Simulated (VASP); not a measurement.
Method: PBE GGA with D3 dispersion (Becke-Johnson damping), VASP's PBE PAW potentials (set 64) (plane waves; VASP).

VASP input:

POSCAR:
```
PtSe2, 3 layers
1
    3.7300000000     0.0000000000     0.0000000000
   -1.8650000000     3.2302750000     0.0000000000
    0.0000000000     0.0000000000    28.7508000000
Se Pt
6 3
Direct
  0.6666670000   0.3333330000   0.2782530000
  0.3333330000   0.6666670000   0.3683650000
  0.6666670000   0.3333330000   0.4549440000
  0.3333330000   0.6666670000   0.5450560000
  0.6666670000   0.3333330000   0.6316350000
  0.3333330000   0.6666670000   0.7217470000
  0.0000000000   0.0000000000   0.3233090000
  0.0000000000   0.0000000000   0.5000000000
  0.0000000000   0.0000000000   0.6766910000
```

### KPOINTS
```
Automatic mesh
0
Gamma
12 12 1
0 0 0
```

**INCAR**
```
ALGO = Normal
EDIFF = 1E-5
EDIFFG = -0.03
ENCUT = 400
GGA = PE
IBRION = 2
ISIF = 4
ISMEAR = 0
IVDW = 12
LASPH = .TRUE.
LCHARG = .FALSE.
LMAXMIX = 6
LREAL = .FALSE.
LWAVE = .TRUE.
NELM = 100
NELMIN = 4
NSW = 60
PREC = Normal
SIGMA = 0.05
SYMPREC = 1E-4
SYSTEM = PtSe2, 3 layers
```

POTCAR, in this order: Se Pt (PBE.64 set). Program: vasp_std.

Output

### OUTCAR
```
 ion  position               nearest neighbor table
   1  0.667  0.333  0.278-   7 2.51   7 2.51   7 2.51
   2  0.333  0.667  0.368-   7 2.51   7 2.51   7 2.51
   3  0.667  0.333  0.455-   8 2.51   8 2.51   8 2.51
   4  0.333  0.667  0.545-   8 2.51   8 2.51   8 2.51
   5  0.667  0.333  0.632-   9 2.51   9 2.51   9 2.51
   6  0.333  0.667  0.722-   9 2.51   9 2.51   9 2.51
   7  0.000  0.000  0.323-   2 2.51   1 2.51   2 2.51   1 2.51   2 2.51   1 2.51
   8  0.000  0.000  0.500-   3 2.51   4 2.51   3 2.51   4 2.51   3 2.51   4 2.51
   9  0.000  0.000  0.677-   5 2.51   6 2.51   5 2.51   6 2.51   5 2.51   6 2.51
  LATTYP: Found a hexagonal cell.
 ALAT       =     3.7300000000
 C/A-ratio  =     7.7079892761
 Subroutine PRICEL returns:
 Original cell was already a primitive cell.
 Subroutine GETGRP returns: Found 12 space group operations
The static configuration has the point symmetry D_3d.
The dynamic configuration has the point symmetry D_3d.
 Subroutine INISYM returns: Found 12 space group operations
 Subroutine IBZKPT returns following result:
 Found     19 irreducible k-points:

 Following reciprocal coordinates:
            Coordinates               Weight
  0.000000  0.000000  0.000000      1.000000
...
```

### OSZICAR
```
...
DAV:   6    -0.427335729365E+02    0.72247E-06   -0.15085E-05   757   0.253E-02
   9 F= -.46437852E+02 E0= -.46436682E+02  d E =-.143063E-02
       N       E                     dE             d eps       ncg     rms          rms(c)
DAV:   1    -0.427166949200E+02    0.16879E-01   -0.52368E+00  1482   0.886E+00    0.438E-01
DAV:   2    -0.427258170258E+02   -0.91221E-02   -0.95650E-02  1546   0.153E+00    0.296E-01
DAV:   3    -0.427254079384E+02    0.40909E-03   -0.22367E-03  1651   0.268E-01    0.191E-01
DAV:   4    -0.427252326687E+02    0.17527E-03   -0.17089E-03  1517   0.190E-01    0.776E-02
DAV:   5    -0.427252413514E+02   -0.86827E-05   -0.38296E-04  1800   0.135E-01    0.348E-02
DAV:   6    -0.427252332538E+02    0.80976E-05   -0.55008E-05  1517   0.480E-02
  10 F= -.46438713E+02 E0= -.46437462E+02  d E =-.229140E-02
       N       E                     dE             d eps       ncg     rms          rms(c)
DAV:   1    -0.427249446744E+02    0.29668E-03   -0.52175E-03  1482   0.282E-01    0.195E-02
DAV:   2    -0.427249598057E+02   -0.15131E-04   -0.13927E-04  1532   0.561E-02    0.111E-02
DAV:   3    -0.427249608826E+02   -0.10769E-05   -0.36125E-06   741   0.115E-02    0.716E-03
DAV:   4    -0.427249635801E+02   -0.26975E-05   -0.16902E-06   741   0.708E-03
  11 F= -.46438816E+02 E0= -.46437564E+02  d E =-.103085E-03
       N       E                     dE             d eps       ncg     rms          rms(c)
DAV:   1    -0.427240396664E+02    0.92122E-03   -0.48086E-02  1482   0.861E-01    0.547E-02
DAV:   2    -0.427241450485E+02   -0.10538E-03   -0.11122E-03  1609   0.153E-01    0.306E-02
DAV:   3    -0.427241415715E+02    0.34770E-05   -0.22241E-05  1010   0.286E-02    0.197E-02
DAV:   4    -0.427241434708E+02   -0.18994E-05   -0.13950E-05   789   0.218E-02
  12 F= -.46439114E+02 E0= -.46437858E+02  d E =-.401672E-03
       N       E                     dE             d eps       ncg     rms          rms(c)
DAV:   1    -0.427220700327E+02    0.20715E-02   -0.19174E-01  1482   0.172E+00    0.109E-01
DAV:   2    -0.427224869312E+02   -0.41690E-03   -0.44065E-03  1609   0.306E-01    0.613E-02
DAV:   3    -0.427224746908E+02    0.12240E-04   -0.10089E-04  1615   0.596E-02    0.384E-02
DAV:   4    -0.427224738064E+02    0.88434E-06   -0.45692E-05  1383   0.388E-02
  13 F= -.46439684E+02 E0= -.46438417E+02  d E =-.971286E-03
       N       E                     dE             d eps       ncg     rms          rms(c)
DAV:   1    -0.427174287816E+02    0.50459E-02   -0.76667E-01  1482   0.344E+00    0.216E-01
DAV:   2    -0.427190986910E+02   -0.16699E-02   -0.17564E-02  1609   0.611E-01    0.123E-01
DAV:   3    -0.427190478308E+02    0.50860E-04   -0.40526E-04  1624   0.120E-01    0.773E-02
DAV:   4    -0.427190393810E+02    0.84497E-05   -0.18677E-04  1690   0.783E-02    0.421E-02
DAV:   5    -0.427190390202E+02    0.36087E-06   -0.10694E-04  1630   0.696E-02    0.139E-02
DAV:   6    -0.427190384976E+02    0.52254E-06   -0.13058E-05   749   0.220E-02
  14 F= -.46440735E+02 E0= -.46439441E+02  d E =-.202207E-02
       N       E                     dE             d eps       ncg     rms          rms(c)
DAV:   1    -0.427053073466E+02    0.13732E-01   -0.30731E+00  1482   0.688E+00    0.437E-01
DAV:   2    -0.427120545313E+02   -0.67472E-02   -0.70678E-02  1609   0.122E+00    0.244E-01
DAV:   3    -0.427118397974E+02    0.21473E-03   -0.15310E-03  1633   0.227E-01    0.151E-01
DAV:   4    -0.427117820518E+02    0.57746E-04   -0.83137E-04  1682   0.157E-01    0.780E-02
DAV:   5    -0.427117690083E+02    0.13043E-04   -0.37712E-04  1678   0.131E-01    0.279E-02
DAV:   6    -0.427117668268E+02    0.21815E-05   -0.50535E-05  1474   0.417E-02
  15 F= -.46442466E+02 E0= -.46441128E+02  d E =-.375270E-02
       N       E                     dE             d eps       ncg     rms          rms(c)
DAV:   1    -0.426697121345E+02    0.42057E-01   -0.12298E+01  1482   0.138E+01    0.874E-01
DAV:   2    -0.426967917586E+02   -0.27080E-01   -0.28272E-01  1602   0.245E+00    0.488E-01
DAV:   3    -0.426959523656E+02    0.83939E-03   -0.60954E-03  1640   0.448E-01    0.301E-01
DAV:   4    -0.426956896023E+02    0.26276E-03   -0.34161E-03  1682   0.318E-01    0.154E-01
DAV:   5    -0.426955901135E+02    0.99489E-04   -0.14620E-03  1693   0.261E-01    0.556E-02
DAV:   6    -0.426955808932E+02    0.92203E-05   -0.19481E-04  1524   0.820E-02    0.367E-02
DAV:   7    -0.426955684511E+02    0.12442E-04   -0.13229E-04  1524   0.467E-02    0.111E-02
DAV:   8    -0.426955661270E+02    0.23241E-05   -0.10490E-05   741   0.238E-02
  16 F= -.46444389E+02 E0= -.46442980E+02  d E =-.567668E-02
       N       E                     dE             d eps       ncg     rms          rms(c)
DAV:   1    -0.425522038659E+02    0.14336E+00   -0.49319E+01  1482   0.277E+01    0.179E+00
DAV:   2    -0.426612984805E+02   -0.10909E+00   -0.11398E+00  1609   0.492E+00    0.977E-01
DAV:   3    -0.426579528307E+02    0.33456E-02   -0.24587E-02  1632   0.894E-01    0.602E-01
DAV:   4    -0.426568413916E+02    0.11114E-02   -0.13775E-02  1696   0.655E-01    0.314E-01
DAV:   5    -0.426562686824E+02    0.57271E-03   -0.60551E-03  1693   0.533E-01    0.110E-01
DAV:   6    -0.426562411715E+02    0.27511E-04   -0.80185E-04  1539   0.167E-01    0.711E-02
DAV:   7    -0.426561912489E+02    0.49923E-04   -0.48626E-04  1574   0.912E-02    0.229E-02
DAV:   8    -0.426561803150E+02    0.10934E-04   -0.53898E-05  1458   0.528E-02    0.106E-02
DAV:   9    -0.426561809794E+02   -0.66438E-06   -0.14765E-05   749   0.164E-02
  17 F= -.46441728E+02 E0= -.46440212E+02  d E =-.301492E-02
       N       E                     dE             d eps       ncg     rms          rms(c)
DAV:   1    -0.426216295667E+02    0.34551E-01   -0.30787E+01  1482   0.218E+01    0.145E+00
DAV:   2    -0.426916283910E+02   -0.69999E-01   -0.73295E-01  1624   0.392E+00    0.781E-01
DAV:   3    -0.426892305279E+02    0.23979E-02   -0.16662E-02  1639   0.793E-01    0.517E-01
DAV:   4    -0.426886889272E+02    0.54160E-03   -0.72645E-03  1736   0.514E-01    0.303E-01
DAV:   5    -0.426881867442E+02    0.50218E-03   -0.54275E-03  1695   0.486E-01    0.959E-02
DAV:   6    -0.426881705264E+02    0.16218E-04   -0.73948E-04  1538   0.162E-01    0.564E-02
DAV:   7    -0.426881353445E+02    0.35182E-04   -0.31634E-04  1621   0.736E-02    0.184E-02
DAV:   8    -0.426881314121E+02    0.39324E-05   -0.25942E-05   843   0.362E-02
  18 F= -.46444580E+02 E0= -.46443145E+02  d E =-.586685E-02
       N       E                     dE             d eps       ncg     rms          rms(c)
DAV:   1    -0.426857415653E+02    0.23938E-02   -0.19897E-01  1482   0.178E+00    0.159E-01
DAV:   2    -0.426861023117E+02   -0.36075E-03   -0.53701E-03  1524   0.340E-01    0.679E-02
DAV:   3    -0.426860702001E+02    0.32112E-04   -0.16824E-04  1766   0.684E-02    0.425E-02
DAV:   4    -0.426860527375E+02    0.17463E-04   -0.80357E-05  1522   0.425E-02    0.171E-02
DAV:   5    -0.426860528057E+02   -0.68225E-07   -0.14904E-05   748   0.247E-02
  19 F= -.46445257E+02 E0= -.46443823E+02  d E =-.677647E-03
       N       E                     dE             d eps       ncg     rms          rms(c)
DAV:   1    -0.426757860804E+02    0.10267E-01   -0.17929E+00  1482   0.535E+00    0.485E-01
DAV:   2    -0.426790558503E+02   -0.32698E-02   -0.48245E-02  1524   0.102E+00    0.209E-01
DAV:   3    -0.426787556152E+02    0.30024E-03   -0.14658E-03  1735   0.207E-01    0.130E-01
DAV:   4    -0.426785723283E+02    0.18329E-03   -0.78910E-04  1553   0.137E-01    0.553E-02
DAV:   5    -0.426785622250E+02    0.10103E-04   -0.18856E-04  1697   0.874E-02    0.196E-02
DAV:   6    -0.426785606397E+02    0.15853E-05   -0.31163E-05  1071   0.418E-02
  20 F= -.46446047E+02 E0= -.46444617E+02  d E =-.146745E-02
```

### OUTCAR
```
------------------------ aborting loop because EDIFF is reached ----------------------------------------
 Edisp (eV)   -3.76749
  FORCE on cell =-STRESS in cart. coord.  units (eV):
  Direction    XX          YY          ZZ          XY          YZ          ZX
  --------------------------------------------------------------------------------------
  Total      -0.11762    -0.11762    -0.01413     0.00000     0.00000    -0.00000
  in kB      -0.54401    -0.54401    -0.06536     0.00000     0.00000    -0.00000
  external pressure =       -0.38 kB  Pullay stress =        0.00 kB
  volume of cell :      346.42
      direct lattice vectors                 reciprocal lattice vectors
     3.748663303 -0.000000000  0.000000000     0.266761755  0.154014969  0.000000000
    -1.874331652  3.246437679 -0.000000000     0.000000000  0.308029939  0.000000000
     0.000000000 -0.000000000 28.465233891    -0.000000000  0.000000000  0.035130574
 POSITION                                       TOTAL-FORCE (eV/Angst)
 -----------------------------------------------------------------------------------
      1.87433      1.08214      8.02474        -0.000000      0.000000     -0.018354
     -0.00000      2.16429     10.61944        -0.000000      0.000000     -0.008594
      1.87433      1.08214     12.94165        -0.000000      0.000000     -0.020223
     -0.00000      2.16429     15.52359         0.000000     -0.000000      0.020223
      1.87433      1.08214     17.84579         0.000000     -0.000000      0.008594
     -0.00000      2.16429     20.44049         0.000000     -0.000000      0.018354
      0.00000     -0.00000      9.33684         0.000000     -0.000000      0.029612
      0.00000     -0.00000     14.23262        -0.000000      0.000000     -0.000000
      0.00000     -0.00000     19.12840        -0.000000      0.000000     -0.029612
 -----------------------------------------------------------------------------------
    total drift:                               -0.000000     -0.000000      0.000000
  FREE ENERGIE OF THE ION-ELECTRON SYSTEM (eV)
  ---------------------------------------------------
  free  energy   TOTEN  =       -46.4460471261 eV

  energy  without entropy=      -46.4431863750  energy(sigma->0) =      -46.44461675

 reached required accuracy - stopping structural energy minimisation
```
(Selected blocks of OUTCAR.)

File CONTCAR:
```
PtSe2, 3 layers
   1.00000000000000
     3.7486633031273375   -0.0000000000000000    0.0000000000000001
    -1.8743316515636685    3.2464376789793241   -0.0000000000000002
     0.0000000000000010   -0.0000000000000101   28.4652338914910494
  Se              Pt
     6     3
Direct
     0.6666669999999968    0.3333330000000032    0.2819138778388867
     0.3333330000000032    0.6666669999999968    0.3730669933286638
     0.6666669999999968    0.3333330000000032    0.4546474533669563
     0.3333330000000032    0.6666669999999968    0.5453525466330439
     0.6666669999999968    0.3333330000000032    0.6269330066713366
     0.3333330000000032    0.6666669999999968    0.7180861221611133
     0.0000000000000000    0.0000000000000000    0.3280084569953325
     0.0000000000000000    0.0000000000000000    0.5000000000000000
     0.0000000000000000    0.0000000000000000    0.6719915430046673
```

The cell is a sheet with vacuum, built from PtSe2 (1T layered).
